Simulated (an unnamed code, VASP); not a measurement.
# PtBr2, level by level in two programs

```xyz
3
Lattice="2.0276 1.1706 6.1302 -2.0276 1.1706 6.1302 0.0000 -2.3413 6.1302" Properties=species:S:1:pos:R:3 pbc="T T T"
Pt    0.0000    0.0000    0.0000
Br    0.0000    0.0000    4.6344
Br    0.0000    0.0000   13.7561
```

The cell was built by a generator and needn't be a form met in nature.

Single points on this cell with VASP 6.6.1 and the unnamed code. Each row is one pair of runs. Alike in all rows: k mesh: 6 × 6 × 6; smearing: gaussian, width 0.05 eV; VASP's potentials, cutoff: VASP PAW LDA potentials, release 64 (Pt, Br), 520 eV; the unnamed code's potentials, cutoff: unnamed-code PAW, 420 eV.

```tsv
level	spin	gap on the k mesh at the Fermi level (eV), VASP	gap on the k mesh at the Fermi level (eV), the unnamed code	pressure (GPa), VASP	pressure (GPa), the unnamed code	largest component of the traceless stress (GPa), VASP	largest component of the traceless stress (GPa), the unnamed code
LDA+U (Pt d U = 4 eV)	collinear, ferromagnetic start	0.92	0.71	-8.6	-8.4	1.51	1.33
LDA+U (Pt d U = 4 eV)	collinear, random start	0.92	0.71	-8.6	-8.4	1.51	1.33
LDA	collinear, ferromagnetic start	none	none	-9.3	-9.2	0.81	0.85
```

Gap on the k mesh at the fermi level (eV): the two programs differ by at most 0.208; pressure (GPa): the two programs differ by at most 0.26; largest component of the traceless stress (GPa): the two programs differ by at most 0.176.

A gap of «none» marks a metal or a gap that the smearing closes.

Caveats: spin-orbit coupling is left out, which moves the levels of the heavy elements (some rows); forces of over 1 eV/Å show positions far from the minimum, so gaps and moduli don't describe the material at rest (some rows); the magnetic or orbital state may not be the lowest (unnamed code); the PAW data sets come from PBE, with cores solved anew for the run's functional, which leaves a small shift of forces and pressure (unnamed code).

Wall times: LDA single point in the unnamed code, 6.3 s on 2 threads; LDA+U single point in the unnamed code (2 runs), 79 s each on 2 threads. They ran on Arm Neoverse V1 or Intel Xeon Platinum 8488C (Sapphire Rapids). Each time covers all that its run computed. The hosts were shared, and the unnamed code was a development build.
